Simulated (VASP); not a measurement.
Input of a VASP 6.6.1 run:

Contents of INCAR:

```
ALGO = Normal
EDIFF = 1E-6
EDIFFG = -0.01
ENCUT = 600
GGA = PE
IBRION = 2
ISIF = 3
ISMEAR = 0
LASPH = True
LCHARG = False
LREAL = False
LWAVE = False
NELM = 100
NSW = 100
PREC = Accurate
SIGMA = 0.1
```

File KPOINTS:

```
k-points
0
Gamma
  12 12 12
```

Contents of POSCAR:

```
LiNb3
1.0
    4.0826799140      0.0000000000      0.0000000000
    0.0000000000      4.0826799140      0.0000000000
    0.0000000000      0.0000000000      4.0826799140
Li Nb
1 3
Direct
    0.0000000000      0.0000000000      0.0000000000
    0.0000000000      0.5000000000      0.5000000000
    0.5000000000      0.0000000000      0.5000000000
    0.5000000000      0.5000000000      0.0000000000
```

Potentials or basis: VASP PAW PBE potentials, release 64 (Li_sv, Nb_sv).

Command:

```sh
$ cat potpaw_PBE.64/Li_sv/POTCAR potpaw_PBE.64/Nb_sv/POTCAR > POTCAR
$ mpirun -np 1 vasp_std > vasp.out
```

(1) Predict the relaxed cell.

(2) Predict the band gap on the k mesh.

(3) Estimate the relaxed volume.

(4) What does it give for the space group after relaxing (to 0.05 Å)?

Results:

(1) a = 4.089 Å, b = 4.089 Å, c = 4.089 Å, α = 90.00°, β = 90.00°, γ = 90.00°.

(2) none (metal or under the smearing width).

(3) 17.10 Å³/atom.

(4) Pm-3m (No. 221).

Caveat: the cutoff is under 1.25 times the usual one of these potentials, so pressure, stress and relaxed cells hold a basis-set (Pulay) error.

Cost: the PBE cell relaxation behind this (4 atoms in its input) took 4.3 min of wall time on one MPI rank of Intel Xeon Platinum 8375C (Ice Lake). The host was shared with other jobs, which can slow a run.
